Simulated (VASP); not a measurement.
Level of theory: PBE GGA, VASP's PBE PAW potentials (set 64) (plane waves; VASP 6.6.1).

A VASP calculation is set up with these files.

INCAR:
```
GGA  =  PE   # PBE
ISMEAR  =  -4
LREAL  =  .False.   # projection in real space or not
ISIF  =  2
LWAVE  =  .False.
LASPH  =  .True.   # aspherical one-centre terms
PREC  =  Accurate
ENCUT  =  400   # plane-wave cut-off (eV)
EDIFF  =  1E-6   # SCF stop (eV)
LCHARG  =  .False.
ALGO  =  Normal   # blocked Davidson
NELM  =  100   # most electronic steps
SYSTEM  =  Be
```

KPOINTS:
```
Automatic mesh
0
Gamma
17 17 9
0 0 0
```

**POSCAR**
```
Be
1
    1.1247530000    -2.0059650000     0.0000000000
    1.1247530000     2.0059650000     0.0000000000
    0.0000000000     0.0000000000     3.5176900000
Be
2
Direct
  0.3333330000   0.6666670000   0.2500000000
  0.6949610000   0.3616270000   0.7500000000
```

POTCAR, in this order: Be (PBE.64 set). Program: vasp_std.

### Question
What does the run give for the energy per atom (σ→0), largest force, band gap (on the k-mesh)?

### Answer

```
Item                                                        Result
------------------------  ----------------------------------------
energy per atom (σ→0)                               -3.747 eV/atom
band gap (on the k-mesh)  none (metal, semimetal or under 0.01 eV)
largest force                                           0.253 eV/Å
```

OSZICAR:
```
...
DAV:   4    -0.756048312078E+01   -0.20958E-04   -0.20958E-04 13032   0.113E-01
DAV:   5    -0.756048314864E+01   -0.27860E-07   -0.27175E-07 10680   0.161E-03    0.123E+00
DAV:   6    -0.751347857783E+01    0.47005E-01   -0.65496E-03  9990   0.115E+00    0.753E-01
DAV:   7    -0.749465555284E+01    0.18823E-01   -0.73618E-03 10146   0.120E+00    0.301E-02
DAV:   8    -0.749463890022E+01    0.16653E-04   -0.14959E-05 12660   0.422E-02    0.961E-03
DAV:   9    -0.749463767082E+01    0.12294E-05   -0.25277E-06 10890   0.192E-02    0.909E-04
DAV:  10    -0.749463773475E+01   -0.63927E-07   -0.39249E-09  6816   0.628E-04
   1 F= -.74946377E+01 E0= -.74946377E+01  d E =0.000000E+00
```

The compound is Be in a distorted hcp structure: the cell is strained away from hexagonal symmetry and atoms are displaced from their ideal sites. The cell was not relaxed at this level. The tetrahedron method used here leaves out variations of the Fermi occupations, so the forces of this metal are inaccurate. The run is one of a series of settings (ISMEAR = -4, SIGMA removed against the base run), some of them coarse on purpose.
